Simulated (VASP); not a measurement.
# A slab model of 3 units of blue phosphorene on TaC(111)

How does 3 units of blue phosphorene on TaC(111) behave as a surface?

Calculated with VASP 6.6.1; PBE with D3(BJ); plane waves and PAW (Ta, C, P).

This is a report of a sequence of runs, with most program output left out.

### 1. The starting structure

The cell holds 13 atoms: 4 Ta, 3 C and 6 P. Its edges and angles: a = 3.280 Å, b = 3.280 Å, c = 38.706 Å, α = 90.0°, β = 90.0°, γ = 120.0°. Vacuum lies along c.

### 2. Relaxing the slab

All atoms relax at the fixed cell.

INCAR

```
SYSTEM = Ta4P6C3
PREC = Normal
ENCUT = 400
EDIFF = 1E-05
NELM = 120
ISMEAR = -1
SIGMA = 0.1
LREAL = Auto
ALGO = Fast
GGA = PE
IVDW = 12
NBANDS = 44
LORBIT = 11
LWAVE = .FALSE.
LCHARG = .FALSE.
KPAR = 4
IBRION = 2
NSW = 40
ISIF = 2
EDIFFG = -0.03
POTIM = 0.4
MAXMIX = 40
IDIPOL = 3
LDIPOL = .TRUE.
DIPOL = 0.5 0.5 0.471
```

POSCAR

```
Ta4P6C3
1.0
    3.2800000000      0.0000000000      0.0000000000
   -1.6400000000      2.8405633244      0.0000000000
    0.0000000000      0.0000000000     38.7060426893
Ta C P
4 3 6
Direct
    0.6666666700      0.3333333300      0.2325218331
    0.3333333300      0.6666666700      0.2969910320
    0.0000000000      0.0000000000      0.3614602309
    0.6666666700      0.3333333300      0.4259294297
    0.0000000000      0.0000000000      0.2647564326
    0.6666666700      0.3333333300      0.3292256314
    0.3333333300      0.6666666700      0.3936948303
    0.6666666700      0.3333333300      0.5060202834
    0.3333333300      0.6666666700      0.5380566248
    0.0000000000      0.0000000000      0.6207310544
    0.6666666700      0.3333333300      0.6527673958
    0.6666666700      0.3333333300      0.7354418254
    0.3333333300      0.6666666700      0.7674781669
```

KPOINTS

```
Automatic mesh
0
Gamma
12 12 1
0 0 0
```

The projector-augmented-wave data sets are Ta, C and P (PBE family, release 64).

On the command line:

```console
$ mpirun -np 4 vasp_std
```

The job ended after 8.7 min (4 MPI ranks of Intel Xeon 6975P-C (Granite Rapids), shared host; peak memory 1.3 GiB).

The steps of the relaxation (22 of 40):

| step | energy less that of the first step (eV) | largest force (eV/Å) |
| --- | --- | --- |
| 1 | 0.0000 | 1.9488 |
| 3 | -0.3016 | 0.8741 |
| 5 | -0.6015 | 0.9677 |
| 7 | -0.6424 | 1.2653 |
| 8 | -0.7155 | 1.1796 |
| 10 | -0.8604 | 1.3973 |
| 12 | -0.9395 | 0.8880 |
| 14 | -1.0223 | 0.4542 |
| 16 | -1.0805 | 0.5412 |
| 18 | -1.1304 | 0.2695 |
| 20 | -1.1420 | 0.1659 |
| 21 | -1.1421 | 0.1373 |
| 23 | -1.1471 | 0.1663 |
| 25 | -1.1514 | 0.1014 |
| 27 | -1.1554 | 0.1559 |
| 29 | -1.1557 | 0.3622 |
| 31 | -1.1617 | 0.1628 |
| 33 | -1.1686 | 0.1820 |
| 34 | -1.1734 | 0.1085 |
| 36 | -1.1771 | 0.1522 |
| 38 | -1.1800 | 0.0968 |
| 40 | -1.1826 | 0.1184 |

The atoms that moved most (Å):

| atom | dx | dy | dz | length |
| --- | --- | --- | --- | --- |
| P9 | 0.000 | 0.000 | -0.508 | 0.508 |
| P8 | 0.000 | 0.000 | -0.506 | 0.506 |
| P11 | 0.000 | 0.000 | -0.492 | 0.492 |
| P10 | 0.000 | 0.000 | -0.485 | 0.485 |
| Ta1 | 0.000 | 0.000 | 0.330 | 0.330 |
| P12 | 0.000 | 0.000 | 0.279 | 0.279 |
| P13 | 0.000 | 0.000 | 0.269 | 0.269 |
| C7 | 0.000 | 0.000 | 0.235 | 0.235 |

The relaxed structure:

```xyz
13
Lattice="3.2800 0.0000 0.0000 -1.6400 2.8406 0.0000 0.0000 0.0000 38.7060" Properties=species:S:1:pos:R:3
Ta    1.6400    0.9469    9.3301
Ta    0.0000    1.8937   11.6867
Ta    0.0000    0.0000   14.2118
Ta    1.6400    0.9469   16.5921
C     0.0000    0.0000   10.4015
C     1.6400    0.9469   12.9482
C     0.0000    1.8937   15.4732
P     1.6400    0.9469   19.0803
P     0.0000    1.8937   20.3176
P     0.0000    0.0000   23.5411
P     1.6400    0.9469   24.7745
P     1.6400    0.9469   28.7453
P     0.0000    1.8937   29.9751
```

The run used up its steps with a largest force of 0.12 eV/Å at its last finished step, so it is continued.

### 3. Going on with the relaxation

The relaxation goes on from where it stopped.

INCAR, as its differences from that of step 2:

```diff
@@ -20,3 +20,3 @@
 EDIFFG = -0.03
-POTIM = 0.4
+POTIM = 0.25
 MAXMIX = 40
```

POSCAR

```
Ta4P6C3
1.0
    3.2800000000      0.0000000000      0.0000000000
   -1.6400000000      2.8405633244      0.0000000000
    0.0000000000      0.0000000000     38.7060426893
Ta C P
4 3 6
Direct
    0.6666666700      0.3333333300      0.2410497767
    0.3333333300      0.6666666700      0.3019358920
    0.0000000000      0.0000000000      0.3671725038
    0.6666666700      0.3333333300      0.4286697994
    0.0000000000      0.0000000000      0.2687302058
    0.6666666700      0.3333333300      0.3345261905
    0.3333333300      0.6666666700      0.3997612979
    0.6666666700      0.3333333300      0.4929537656
    0.3333333300      0.6666666700      0.5249209311
    0.0000000000      0.0000000000      0.6082027468
    0.6666666700      0.3333333300      0.6400671274
    0.6666666700      0.3333333300      0.7426555154
    0.3333333300      0.6666666700      0.7744290184
```

KPOINTS is that of step 2.

On the command line:

```console
$ mpirun -np 4 vasp_std
```

It took 3.1 min on 4 MPI ranks; peak memory 1.3 GiB.

The data set Ta keeps the semicore shell frozen, which is cheaper and a little less accurate. The run keeps the 6 symmetry operations of its start, so it cannot find a distortion of lower symmetry.

The steps of the relaxation (22 of 29):

| step | energy less that of the first step (eV) | largest force (eV/Å) |
| --- | --- | --- |
| 1 | 0.0000 | 0.1177 |
| 2 | -0.0008 | 0.0745 |
| 4 | -0.0012 | 0.0451 |
| 5 | -0.0017 | 0.0701 |
| 6 | -0.0018 | 0.0812 |
| 8 | -0.0025 | 0.0462 |
| 9 | -0.0031 | 0.1148 |
| 10 | -0.0034 | 0.1012 |
| 12 | -0.0045 | 0.1453 |
| 13 | -0.0045 | 0.0989 |
| 14 | -0.0053 | 0.0830 |
| 16 | -0.0061 | 0.0753 |
| 17 | -0.0067 | 0.0678 |
| 18 | -0.0073 | 0.1106 |
| 20 | -0.0080 | 0.1174 |
| 21 | -0.0080 | 0.1240 |
| 22 | -0.0082 | 0.1207 |
| 24 | -0.0090 | 0.0704 |
| 25 | -0.0096 | 0.0634 |
| 26 | -0.0111 | 0.0688 |
| 28 | -0.0105 | 0.0482 |
| 29 | -0.0108 | 0.0275 |

The atoms that moved most (Å):

| atom | dx | dy | dz | length |
| --- | --- | --- | --- | --- |
| P11 | 0.000 | 0.000 | -0.105 | 0.105 |
| P10 | 0.000 | 0.000 | -0.105 | 0.105 |
| P12 | 0.000 | 0.000 | -0.056 | 0.056 |
| P13 | 0.000 | 0.000 | -0.051 | 0.051 |
| C7 | 0.000 | 0.000 | 0.047 | 0.047 |
| Ta4 | 0.000 | 0.000 | 0.040 | 0.040 |
| P9 | 0.000 | 0.000 | 0.039 | 0.039 |
| Ta3 | 0.000 | 0.000 | 0.039 | 0.039 |

Final coordinates:

```xyz
13
Lattice="3.2800 0.0000 0.0000 -1.6400 2.8406 0.0000 0.0000 0.0000 38.7060" Properties=species:S:1:pos:R:3
Ta    1.6400    0.9469    9.3535
Ta    0.0000    1.8937   11.7160
Ta    0.0000    0.0000   14.2505
Ta    1.6400    0.9469   16.6322
C     0.0000    0.0000   10.4295
C     1.6400    0.9469   12.9829
C     0.0000    1.8937   15.5206
P     1.6400    0.9469   19.1174
P     0.0000    1.8937   20.3564
P     0.0000    0.0000   23.4362
P     1.6400    0.9469   24.6692
P     1.6400    0.9469   28.6888
P     0.0000    1.8937   29.9242
```

Numbers from this step:

```
electronic cycles                               : 218
electrons                                       : 62
free energy (TOTEN)                             : -114.1201 eV
energy at zero smearing                         : -114.0639 eV
Fermi energy                                    : 1.808 eV
labelled metallic, from the levels on this mesh : yes
dipole moment                                   : 0, 0, 0.01452 e·Å
```

The run ended after 29 ionic steps, 0.011 eV below its first step, once the forces on the free atoms met EDIFFG = -0.03.

Only the dipole across the slab is computed (IDIPOL = 3); zeros along the plane are no results.

### 4. Potential and states of the slab

A static run writes the electrostatic potential without exchange and correlation (LVHAR), which is flat in the vacuum and gives the level to count from. The dipole correction cancels the field that unlike faces would set up across the vacuum.

INCAR

```
SYSTEM = Ta4P6C3
PREC = Normal
ENCUT = 400
EDIFF = 1E-06
NELM = 120
ISMEAR = -1
SIGMA = 0.1
LREAL = Auto
ALGO = Fast
GGA = PE
IVDW = 12
NBANDS = 61
LORBIT = 11
LWAVE = .FALSE.
LCHARG = .TRUE.
IDIPOL = 3
LDIPOL = .TRUE.
DIPOL = 0.5 0.5 0.471
LVHAR = .TRUE.
LVACPOTAV = .TRUE.
LELF = .TRUE.
NEDOS = 1500
```

POSCAR

```
Ta4P6C3
1.0
    3.2800000000      0.0000000000      0.0000000000
   -1.6400000000      2.8405633244      0.0000000000
    0.0000000000      0.0000000000     38.7060426893
Ta C P
4 3 6
Direct
    0.6666666700      0.3333333300      0.2416559515
    0.3333333300      0.6666666700      0.3026923910
    0.0000000000      0.0000000000      0.3681712353
    0.6666666700      0.3333333300      0.4297065571
    0.0000000000      0.0000000000      0.2694529371
    0.6666666700      0.3333333300      0.3354218069
    0.3333333300      0.6666666700      0.4009854156
    0.6666666700      0.3333333300      0.4939117905
    0.3333333300      0.6666666700      0.5259242042
    0.0000000000      0.0000000000      0.6054918631
    0.6666666700      0.3333333300      0.6373487801
    0.6666666700      0.3333333300      0.7411967357
    0.3333333300      0.6666666700      0.7731151026
```

KPOINTS is that of step 3.

On the command line:

```console
$ mpirun -np 4 vasp_std
```

It took 50 s on 4 MPI ranks; peak memory 0.76 GiB.

Numbers from this step:

- electronic cycles: 44
- Fermi energy: 1.810 eV
- DOS at the Fermi level: 3.444 states/eV/cell
- dipole moment: 0, 0, 0.01434 e·Å
- vacuum levels: 6.77, 6.49 eV
- work functions of the upper and lower face: 4.960, 4.680 eV

The density of states has structure finer than the step of the table below, so its rows give means over 0.5 eV, whole bins alone (the curve runs from -12.0 to 7.95 eV). Peaks (eV: height): total -4.51: 11.7, 2.29: 10.3, 3.69: 12.1, 6.14: 10.1; Ta s -6.40: 0.749, -0.82: 0.173, 4.92: 0.497; Ta p -11.24: 0.556, -4.51: 1.29, -0.82: 0.379, 6.64: 0.468; Ta d -4.19: 4.01, -0.91: 2.97, 2.29: 4.84, 3.69: 5.19; C s -11.32: 1.93, 7.05: 0.348.

Means over bins of 0.082 eV. Density of states against energy, zero at the Fermi level; means over each step; 7 of 8 lines; values in states/eV/cell:

| energy (eV) | total | Ta s | Ta p | Ta d | C s | C p | P s |
| --- | --- | --- | --- | --- | --- | --- | --- |
| -11.5 | 4.70 | 0.246 | 0.457 | 0.949 | 1.72 | 0.00819 | 0.313 |
| -11.0 | 3.25 | 0.166 | 0.407 | 0.513 | 1.25 | 0.00784 | 0.155 |
| -10.5 | 1.51 | 0.0149 | 0.0678 | 0.0534 | 0.161 | 9.1e-4 | 0.495 |
| -10.0 | 2.03 | 0.00284 | 0.00428 | 0.00618 | 0.00321 | 1.4e-4 | 0.859 |
| -9.5 | 1.54 | 0.00296 | 0.00302 | 0.00570 | 8.3e-4 | 2.0e-4 | 0.675 |
| -9.0 | 1.41 | 0.00890 | 0.00905 | 0.0135 | 0.00231 | 6.7e-4 | 0.631 |
| -8.5 | 2.06 | 0.0281 | 0.0279 | 0.0382 | 0.00711 | 0.00243 | 0.909 |
| -8.0 | 1.02 | 0.0265 | 0.00676 | 0.0263 | 0.00161 | 0.0115 | 0.448 |
| -7.5 | 2.69 | 0.223 | 0.0278 | 0.223 | 0.00827 | 0.125 | 0.900 |
| -7.0 | 2.26 | 0.358 | 0.0663 | 0.440 | 0.0210 | 0.245 | 0.317 |
| -6.5 | 3.79 | 0.614 | 0.181 | 0.841 | 0.0374 | 0.486 | 0.0390 |
| -6.0 | 4.62 | 0.543 | 0.242 | 0.930 | 0.0413 | 0.547 | 0.0844 |
| -5.5 | 6.01 | 0.483 | 0.365 | 1.13 | 0.0370 | 0.675 | 0.168 |
| -5.0 | 8.35 | 0.301 | 0.597 | 1.92 | 0.0284 | 1.09 | 0.243 |
| -4.5 | 11.3 | 0.109 | 1.17 | 3.45 | 0.0254 | 1.91 | 0.254 |
| -4.0 | 11.1 | 0.0704 | 0.846 | 3.57 | 0.0177 | 1.79 | 0.177 |
| -3.5 | 7.34 | 0.0440 | 0.345 | 1.76 | 0.0102 | 0.729 | 0.182 |
| -3.0 | 5.49 | 0.0414 | 0.226 | 1.06 | 0.0105 | 0.479 | 0.139 |
| -2.5 | 5.25 | 0.0349 | 0.174 | 0.917 | 0.00839 | 0.352 | 0.201 |
| -2.0 | 4.22 | 0.0218 | 0.0588 | 0.951 | 0.00341 | 0.124 | 0.170 |
| -1.5 | 4.55 | 0.0316 | 0.0864 | 1.19 | 0.00393 | 0.0745 | 0.146 |
| -1.0 | 5.94 | 0.132 | 0.304 | 2.60 | 0.0133 | 0.173 | 0.0983 |
| -0.5 | 5.43 | 0.111 | 0.332 | 2.61 | 0.0117 | 0.255 | 0.0497 |
| 0.0 | 3.46 | 0.0416 | 0.224 | 2.13 | 0.00829 | 0.185 | 0.0134 |
| 0.5 | 3.48 | 0.0431 | 0.0939 | 1.76 | 0.0102 | 0.158 | 0.0812 |
| 1.0 | 6.42 | 0.0524 | 0.145 | 2.59 | 0.0156 | 0.235 | 0.198 |
| 1.5 | 8.50 | 0.0681 | 0.166 | 3.31 | 0.0236 | 0.301 | 0.235 |
| 2.0 | 9.79 | 0.108 | 0.186 | 4.32 | 0.0311 | 0.374 | 0.199 |
| 2.5 | 9.42 | 0.128 | 0.136 | 4.33 | 0.0394 | 0.404 | 0.171 |
| 3.0 | 10.8 | 0.170 | 0.157 | 4.82 | 0.0453 | 0.424 | 0.207 |
| 3.5 | 11.1 | 0.229 | 0.162 | 4.91 | 0.0515 | 0.546 | 0.222 |
| 4.0 | 10.8 | 0.237 | 0.161 | 4.09 | 0.0674 | 0.467 | 0.188 |
| 4.5 | 8.55 | 0.366 | 0.178 | 2.70 | 0.0898 | 0.317 | 0.226 |
| 5.0 | 7.04 | 0.466 | 0.234 | 2.16 | 0.110 | 0.305 | 0.112 |
| 5.5 | 6.17 | 0.404 | 0.242 | 1.69 | 0.118 | 0.248 | 0.0392 |
| 6.0 | 9.22 | 0.334 | 0.359 | 2.07 | 0.177 | 0.418 | 0.0819 |
| 6.5 | 9.39 | 0.298 | 0.459 | 2.30 | 0.272 | 0.520 | 0.0759 |
| 7.0 | 7.09 | 0.282 | 0.428 | 1.72 | 0.340 | 0.367 | 0.0413 |
| 7.5 | 5.37 | 0.187 | 0.372 | 1.24 | 0.269 | 0.385 | 0.0279 |

The planar average of the electrostatic potential oscillates, so the rows of the table below give means over windows of 2 Å about each position, cut where the curve ends. Its maxima inside the range that stand out by 2 % of the span (Å: eV): 9.8: -8.02, 11.1: -6.71, 12.4: -6.64, 13.0: -7.22, 13.6: -6.67, 14.9: -6.83, 16.1: -7.82, 18.0: 1.38, 19.8: -10.6, 21.9: 3.73, 24.1: -10.6, 26.7: 4.62, 29.3: -10.5. Its minima: 9.5: -8.51, 10.2: -9.28, 11.7: -9.08, 12.7: -7.75, 13.2: -7.72, 14.2: -9.12, 15.8: -9.03, 16.5: -8.65, 19.2: -15.1, 20.3: -15.1, 23.5: -14.8, 24.6: -14.8, 28.7: -14.8, 29.8: -14.8.

Zero at the Fermi level. Planar average of the electrostatic potential against height; means over each step:

height (Å), planar average of the electrostatic potential (eV) and a bar from the least value:
```
        0        4.7 ##############################
        2        4.7 ##############################
        4        4.7 ##############################
        6        4.6 #############################
        8        0.6 #######################
       10       -8.2 ########
       12       -7.8 ########
       14       -7.8 ########
       16       -8.2 ########
       18       -3.5 ################
       20      -12.3 #
       22        1.2 ########################
       24      -12.7 
       26        1.7 #########################
       28       -4.1 ###############
       30       -8.8 #######
       32        4.6 #############################
       34        5.0 ##############################
       36        5.0 ##############################
       38        4.8 ##############################
```

Density of states in the PAW spheres, an atom over height of the layer and energy from the Fermi level.

Ten even steps from '_' (0.00 states/eV) to '@' (1.51 states/eV), each cell a mean:
```
==__::__::__--____________
**__--__::__--____________
%%__--..::__++____________
%%__::__::__##__......____
++__::__::__++____..__....
..__..__..__--____....::::
..__..__..__::____....::::
..__..__..__........::::::
..__......__--::::........
..__::..::__::::::........
--..==::==..--..::........
++--##--##--++....::..::::
**==@@--@@++**::..........
++--%%--@@==++............
--::++..==::--........::::
--::--..--..::............
::..--..--..::....________
::..--__--..::....________
..__::__::..::____________
____..__..__..____________
____..__..________........
______________________....
```
Columns: height of the layer (Å) from 9.4 to 29.9 (not evenly spaced); rows upwards: energy from the Fermi level (eV) from -7.9 to 0.5.

ELF in the ca plane at fractional y = 0.333, with atoms of Ta and C and P within 0.2 Å of it. It is the smooth field of the valence electrons, not physical close to the nuclei.

Ten even steps from '0' (0.00) to '9' (0.77), each cell a mean:
```
00000000000000112222112455324899862245431012
00000000000000210000000234337987984233210002
00000000000001100000000023348932895322100001
00000000000000100000000123348954995332100001
00000000000023111111001344336999973244320012
00000000000001233433223675323588632246642122
00000000000003345665446885311244311257874444
00000000000003456776456885311233211257875454
00000000000010145554335775312466421257753233
```
Columns run along c (16.0 Å, from fractional 0.05 to 0.46 of the cell), rows up along a (3.3 Å). Atoms in or near the plane, at fractional coordinates: Ta at (0.24, 0.67), Ta at (0.43, 0.67), C at (0.34, 0.67).

Valence density in the ca plane at fractional y = 0.333, with atoms of Ta and C and P within 0.2 Å of it. It is the smooth field of the valence electrons, not physical close to the nuclei.

Ten even steps from '0' (0.0 e/Å³) to '9' (1.6 e/Å³), each cell a mean:
```
00000000000000000001222221111344321111222211
00000000000000000012222211112588631111122222
00000000000000000012321111113799831111122222
00000000000000000012221111112699731111122222
00000000000000000012222211112466421111222221
00000000000000000001112222111222211112221111
00000000000000000001112232211111111222321110
00000000000000000000112332211111111223321110
00000000000000000001112222111122111122221110
```
Columns run along c (16.0 Å, from fractional 0.05 to 0.46 of the cell), rows up along a (3.3 Å). Atoms in or near the plane, at fractional coordinates: Ta at (0.24, 0.67), Ta at (0.43, 0.67), C at (0.34, 0.67).

Electrostatic potential energy in the ca plane at fractional y = 0.333, with atoms of Ta and C and P within 0.2 Å of it. With pseudopotentials it is smooth inside the atoms' cores, unlike the true potential.

Values in eV, 5 rows by 16 columns, each cell a mean:
```
  6   6   6   6   6   5  -2 -17  -8   0  -3 -10  -1   0 -14 -13
  6   6   6   6   6   5  -7 -24 -14   2  -8 -22   1  -1 -21 -20
  6   6   6   6   6   5  -3 -17  -8   0  -3 -11  -1   0 -14 -13
  6   6   6   6   6   6   4  -2  -1  -6  -6  -1  -8  -3  -1   0
  6   7   6   6   6   6   4  -1  -1  -6  -6  -1  -9  -3  -1   0
```
Columns run along c (16.0 Å, from fractional 0.05 to 0.46 of the cell; values clipped at the 3rd and 97th percentile), rows up along a (3.3 Å). Atoms in or near the plane, at fractional coordinates: Ta at (0.24, 0.67), Ta at (0.43, 0.67), C at (0.34, 0.67).

The density of states holds every band computed, so its fall toward the upper end of the range is no gap.

The map of layer states is cut here 0.5 eV above the Fermi level, so it leaves out the states above that.

The vacuum level lies 4.96 eV above the Fermi level at the upper face; the two faces differ by 0.28 eV, the step that the slab's dipole of 0.014 e·Å makes.

The program found no field-free point at its default tolerance, but its printed level agrees with the flat part of the planar average.

On this mesh the fine structure of the density of states is sampling noise, and high empty states may be cut by the number of bands.

### 5. The slab in a field, field -0.1

A field across the slab, with the atoms held, gives the electronic response: the dipole changes linearly with the field, and the energy has a linear term from the slab's own dipole and a quadratic one from its polarisability.

INCAR

```
SYSTEM = Ta4P6C3
PREC = Normal
ENCUT = 400
EDIFF = 1E-06
NELM = 120
ISMEAR = -1
SIGMA = 0.1
LREAL = Auto
ALGO = Fast
GGA = PE
IVDW = 12
NBANDS = 44
LORBIT = 11
LWAVE = .FALSE.
LCHARG = .FALSE.
KPAR = 4
IDIPOL = 3
LDIPOL = .TRUE.
DIPOL = 0.5 0.5 0.471
EFIELD = -0.1
LVHAR = .TRUE.
```

POSCAR is that of step 4.

KPOINTS is that of step 4.

On the command line:

```console
$ mpirun -np 4 vasp_std
```

It took 41 s on 4 MPI ranks; peak memory 1.2 GiB; 2.7 min of CPU time.

Numbers from this step:

```
electronic cycles       : 46
free energy (TOTEN)     : -114.1244 eV
energy at zero smearing : -114.0680 eV
Fermi energy            : 1.798 eV
dipole moment           : 0, 0, -0.09967 e·Å
```

(Continued in part 2 of 2.)

[Lines on the potential files, build, host, timing and source positions are cut from VASP's logs without a mark.]

[Logs are printed without paths, hosts, clocks, repeated set-up lines and the standing remarks that a program may print on its own settings, such as how far it seeks lower states.]

[Hosts, paths, dates, database ids (printed as entryN), source tags and the programs' standing remarks are cut or masked in the printed files.]

[In band tables of VASP the shares of atoms and orbitals are scaled to a sum of 1 inside the atoms' spheres.]

[Runs that stopped without an error message from VASP are left out.]

[VASP counts the dipole in electrons times Å, so a positive number points the physical dipole along −c.]
